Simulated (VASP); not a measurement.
# Na3Cd (Pm-3m) in VASP: relaxation of cell and atoms with r2SCAN

Aim: the relaxation of cell and atoms of Na3Cd with r2SCAN.

All numbers are computed with VASP 6.6.1; they aren't measurements. Logs are shortened: lines on timing, memory, paths and dates and some standing lists are left out, and cuts for length are marked.

**1. The cell of the first run**

The structure is cubic, space group Pm-3m (No. 221). Conventional cell: a = 5.330 Å, b = 5.330 Å, c = 5.330 Å, α = 90.00°, β = 90.00°, γ = 90.00°. Within 3.5 Å of Cd (site symmetry m-3m) lie 6 Na at 2.67 Å. Within 3.5 Å of Na (site symmetry 4/mmm) lie 2 Cd at 2.67 Å.

**2. Relaxation of cell and atoms, r2SCAN, target pressure 20 GPa, at which the enthalpy is minimised**

Contents of POSCAR:

```
Na3Cd
1.0
    5.3300000000      0.0000000000      0.0000000000
    0.0000000000      5.3300000000      0.0000000000
    0.0000000000      0.0000000000      5.3300000000
Cd Na
1 3
Direct
    0.0000000000      0.0000000000      0.0000000000
    0.5000000000      0.0000000000      0.0000000000
    0.0000000000      0.0000000000      0.5000000000
    0.0000000000      0.5000000000      0.0000000000
```

Contents of INCAR.step1:

```
PREC = Accurate
ENCUT = 550
ISMEAR = 0
SIGMA = 0.05
LREAL = False
LASPH = True
NELM = 120
GGA = PE
ALGO = Normal
EDIFF = 1E-5
LWAVE = True
LCHARG = False
GGA_COMPAT = False
IBRION = 2
ISIF = 3
EDIFFG = -0.005
NELMIN = 4
NSW = 100
```

Contents of INCAR.step2:

```
PREC = Accurate
ENCUT = 550
EDIFF = 1E-7
ISMEAR = 0
SIGMA = 0.05
LREAL = False
LASPH = True
NELM = 120
ALGO = Normal
ISIF = 3
LWAVE = False
LCHARG = False
METAGGA = R2SCAN
LMIXTAU = True
IBRION = 2
NSW = 80
EDIFFG = -0.02
PSTRESS = 200.0
ISTART = 1
GGA_COMPAT = False
NELMIN = 4
```

Contents of KPOINTS:

```
Automatic mesh
0
Gamma
  5 5 5
```

Potentials or basis: VASP PAW PBE potentials, release 64 (Cd, Na_pv).

Started as:

```
$ cat potpaw_PBE.64/Cd/POTCAR potpaw_PBE.64/Na_pv/POTCAR > POTCAR
$ cp INCAR.step1 INCAR
$ mpirun -np 1 vasp_std > vasp.out
$ cp INCAR.step2 INCAR
$ mpirun -np 1 vasp_std > vasp.out
```

OUTCAR:

```text
PREC = Accurate
   ENCUT = 550
   EDIFF = 1E-7
   ISMEAR = 0
   LREAL = False
   LASPH = True
   NELM = 120
   ISIF = 3
   METAGGA = R2SCAN
   IBRION = 2
   NSW = 80
   EDIFFG = -0.02
   PSTRESS = 200.0
   ISTART = 1
   NELMIN = 4

 ion  position               nearest neighbor table
   1  0.000  0.000  0.000-   2 2.67   3 2.67   4 2.67   3 2.67   4 2.67   2 2.67
   2  0.500  0.000  0.000-   1 2.67   1 2.67
   3  0.000  0.000  0.500-   1 2.67   1 2.67
   4  0.000  0.500  0.000-   1 2.67   1 2.67

  LATTYP: Found a simple cubic cell.
 ALAT       =     5.3300000000

  Lattice vectors:

 A1 = (   5.3300000000,   0.0000000000,   0.0000000000)
 A2 = (   0.0000000000,   5.3300000000,   0.0000000000)
 A3 = (   0.0000000000,   0.0000000000,   5.3300000000)

Analysis of symmetry for initial positions (statically):
=====================================================================
 Subroutine PRICEL returns:
 Original cell was already a primitive cell.

 Routine SETGRP: Setting up the symmetry group for a
 simple cubic supercell.

 Subroutine GETGRP returns: Found 48 space group operations
 (whereof 48 operations were pure point group operations)
 out of a pool of 48 trial point group operations.

The static configuration has the point symmetry O_h .

Analysis of symmetry for dynamics (positions and initial velocities):
=====================================================================
 Subroutine PRICEL returns:
 Original cell was already a primitive cell.

 Routine SETGRP: Setting up the symmetry group for a
 simple cubic supercell.

 Subroutine GETGRP returns: Found 48 space group operations
 (whereof 48 operations were pure point group operations)
 out of a pool of 48 trial point group operations.

The dynamic configuration has the point symmetry O_h .

 Subroutine INISYM returns: Found 48 space group operations
 (whereof 48 operations are pure point group operations),
 and found     1 'primitive' translations

----------------------------------------------------------------------------------------

                                     Primitive cell

[... 60 lines left out ...]
  0.400000  0.400000  0.400000      8.000000
   k-points           NKPTS =     10   k-points in BZ     NKDIM =     10   number of bands    NBANDS=     20
   number of dos      NEDOS =    301   number of ions     NIONS =      4
   total plane-waves  NPLWV =  74088
   dimension x,y,z NGX =    42 NGY =   42 NGZ =   42
   dimension x,y,z NGXF=    84 NGYF=   84 NGZF=   84
   ions per type =               1   3
   NGX,Y,Z   is equivalent  to a cutoff of  13.10, 13.10, 13.10 a.u.
   NGXF,Y,Z  is equivalent  to a cutoff of  26.20, 26.20, 26.20 a.u.
 SYSTEM =  unknown system
   PREC   = accura    normal or accurate (medium, high low for compatibility)
   ISTART =      1    job   : 0-new  1-cont  2-samecut
   ICHARG =      0    charge: 1-file 2-atom 10-const
   ISPIN  =      1    spin polarized calculation?
   LNONCOLLINEAR =      F non collinear calculations
   LSORBIT =      F    spin-orbit coupling
   LASPH  =      T    aspherical Exc in radial PAW
   ENCUT  =  550.0 eV  40.42 Ry    6.36 a.u.  10.19 10.19 10.19*2*pi/ulx,y,z
   NELM   =    120;   NELMIN=  4; NELMDL=  0     # of ELM steps
   EDIFF  = 0.1E-06   stopping-criterion for ELM
   LREAL  =      F    real-space projection
   EDIFFG = -.2E-01   stopping-criterion for IOM
   NSW    =     80    number of steps for IOM
   IBRION =      2    ionic relax: 0-MD 1-quasi-New 2-CG
   NFREE  =      1    steps in history (QN), initial steepest desc. (CG)
   ISIF   =      3    stress and relaxation
   ISYM   =      2    0-nonsym 1-usesym 2-fastsym
   POTIM  = 0.5000    time-step for ionic-motion
   TEBEG  =    0.0;   TEEND  =   0.0 temperature during run
   PSTRESS=  200.0 pullay stress
   NELECT =      33.0000    total number of electrons
   NUPDOWN=      -1.0000    fix difference up-down
   EMIN   =  10.00;   EMAX   =-10.00  energy-range for DOS
   EFERMI =   0.00;   METHOD = LEGACY
   ISMEAR =     0;   SIGMA  =   0.05  broadening in eV -4-tet -1-fermi 0-gaus
   EFERMI_NEDOS =   21; number of points for ismear=-14 and -15
   IALGO  =     38    algorithm
   IMIX   =      4    mixing-type and parameters
     AMIX     =   0.40;   BMIX     =  1.00
     AMIX_MAG =   1.60;   BMIX_MAG =  1.00
  volume/ion in A,a.u.               =      37.85       255.46
  Fermi-wavevector in a.u.,A,eV,Ry     =   0.985188  1.861735 13.205741  0.970595
  Thomas-Fermi vector in A             =   2.116476
   LORBIT       =      0    0 simple, 1 ext, 2 COOP (PROOUT), +10 PAW based schemes
   METAGGA = R2SCAN    functional components
   LHFCALC =     F    Hartree Fock is set to
   AEXX    =    0.0000 exact exchange contribution
   IVDW    =     0    specifies the selected vdW correction
   LEPSILON=     F    determine dielectric tensor
   LRPA    =     F    only Hartree local field effects (RPA)
 conjugate gradient relaxation of ions
 non-spin polarized calculation
 Gauss-broadening in eV      SIGMA  =   0.05
  energy-cutoff  :      550.00
  volume of cell :      151.42
 maximum number of plane-waves:      4447
 NGX is ok and might be reduce to    42
   NGX = 21   NGY = 21   NGZ = 21

--------------------------------------- Ionic step        1  -------------------------------------------

 number of electron      32.9999955 magnetization

 Free energy of the ion-electron system (eV)
  ---------------------------------------------------
  ext. energy  EPLUGINS =         0.00000000
  ---------------------------------------------------
  free energy    TOTEN  =       -29.00906690 eV

  energy without entropy =      -29.00829694  energy(sigma->0) =      -29.00868192

------------------------ aborting loop because EDIFF is reached ----------------------------------------

  FORCE on cell =-STRESS in cart. coord.  units (eV):
  Direction    XX          YY          ZZ          XY          YZ          ZX
  --------------------------------------------------------------------------------------
  -------------------------------------------------------------------------------------
  Total        4.4502236      4.4502236      4.4502236      0.0000000      0.0000000     -0.0000000
  in kB       47.0880593     47.0880593     47.0880593      0.0000000      0.0000000     -0.0000000
  external PRESSURE =    -152.9119407 kB  Pullay stress =     200.0000000 kB
[... 147 lines left out ...]
--------------------------------------- Ionic step        5  -------------------------------------------

 number of electron      33.0000016 magnetization

 Free energy of the ion-electron system (eV)
  ---------------------------------------------------
  ext. energy  EPLUGINS =         0.00000000
  ---------------------------------------------------
  free energy    TOTEN  =       -26.01954698 eV

  energy without entropy =      -26.01894228  energy(sigma->0) =      -26.01924463

 E-fermi :   1.4665     XC(G=0):  -8.3083

 val. band max:        1.4052867111   @ k =   0.2000   0.2000   0.0000
 cond. band min:       1.6385252686   @ k =   0.2000   0.2000   0.2000
 fundamental gap:      0.2332385575
 Fermi energy:         1.4665099875

 k-point     1 :       0.0000    0.0000    0.0000
  band No.  band energies     occupation
      1     -24.7881      2.00000
      2     -24.7881      2.00000
      3     -24.7881      2.00000
      4     -24.5351      2.00000
      5     -24.5351      2.00000
      6     -24.5351      2.00000
[... 254 lines left out ...]
  energy  without entropy=      -26.0189422828  energy(sigma->0) =      -26.01924463

  enthalpy is  TOTEN    =       -12.8612296760 eV   P V=       13.1583173078

 reached required accuracy - stopping structural energy minimisation
```

OSZICAR.step1:

```text
N       E                     dE             d eps       ncg     rms          rms(c)
DAV:   1     0.283447043713E+03    0.28345E+03   -0.17153E+04   400   0.163E+03
DAV:   2     0.132288883841E+02   -0.27022E+03   -0.26398E+03   404   0.435E+02
DAV:   3    -0.275280005983E+01   -0.15982E+02   -0.15781E+02   460   0.128E+02
[... 42 lines left out ...]
DAV:   3    -0.372326137332E+01    0.74761E-02   -0.10892E-02   436   0.121E+00    0.416E-01
DAV:   4    -0.372111408309E+01    0.21473E-02   -0.14441E-03   448   0.459E-01    0.281E-02
DAV:   5    -0.372107510241E+01    0.38981E-04   -0.71606E-05   324   0.929E-02    0.170E-02
DAV:   6    -0.372105365087E+01    0.21452E-04   -0.26109E-05   304   0.745E-02    0.990E-03
DAV:   7    -0.372105376826E+01   -0.11739E-06   -0.92860E-06   200   0.274E-02
   5 F= -.37210538E+01 E0= -.37191138E+01  d E =-.769780E+00
```

It took 18 min on 1 thread of AMD EPYC 7R43 (Zen 3), shared host; peak memory 0.27 GiB.

What came out:

- Free energy: -26.0195 eV
- Relaxed volume: 26.35 Å³/atom
- Relaxed cell: a = 4.724 Å, b = 4.724 Å, c = 4.724 Å, α = 90.00°, β = 90.00°, γ = 90.00°
- Space group after relaxing (to 0.1 Å): Pm-3m (No. 221)
- Energy change on relaxing (the run minimises the enthalpy): +747.4 meV/atom
- Ionic steps: 5
- Pressure after relaxing: 19.9 GPa
- Band gap on the k mesh: zero (an odd number of electrons rules out a gap without spin polarisation)

Step by step:
```tsv
step	energy change (eV)	largest force (eV/Å)	pressure (GPa)	volume (Å³)
1	0.0000	0.0000	4.71	151.42
2	6.5771	0.0000	39.92	85.24
3	2.9519	0.0000	19.70	105.71
4	3.0521	0.0000	20.22	104.91
5	2.9895	0.0000	19.90	105.41
```

Final structure:
```
Cd Na
1.0
     4.72382    0.00000    0.00000
     0.00000    4.72382    0.00000
     0.00000    0.00000    4.72382
Cd Na
1 3
Direct
  0.00000 0.00000 0.00000
  0.50000 0.00000 0.00000
  0.00000 0.00000 0.50000
  0.00000 0.50000 0.00000
```

Levels at points of the mesh, in eV from the Fermi level:
```tsv
k point	band 14	band 15	band 16	band 17	band 18	band 19
(0.00, 0.00, 0.00)	-10.91	-6.12	1.03	1.03	1.03	1.29
```

Caveat: the cell is relaxed towards a set pressure, so the run minimises the enthalpy, not the energy; the volume moved by over 15 % at a fixed basis, so the end points are rough; the PAW data sets were made with another functional, which shifts forces and pressure a little.

The gap in the log of VASP goes by the Fermi energy; the results here count the filled bands.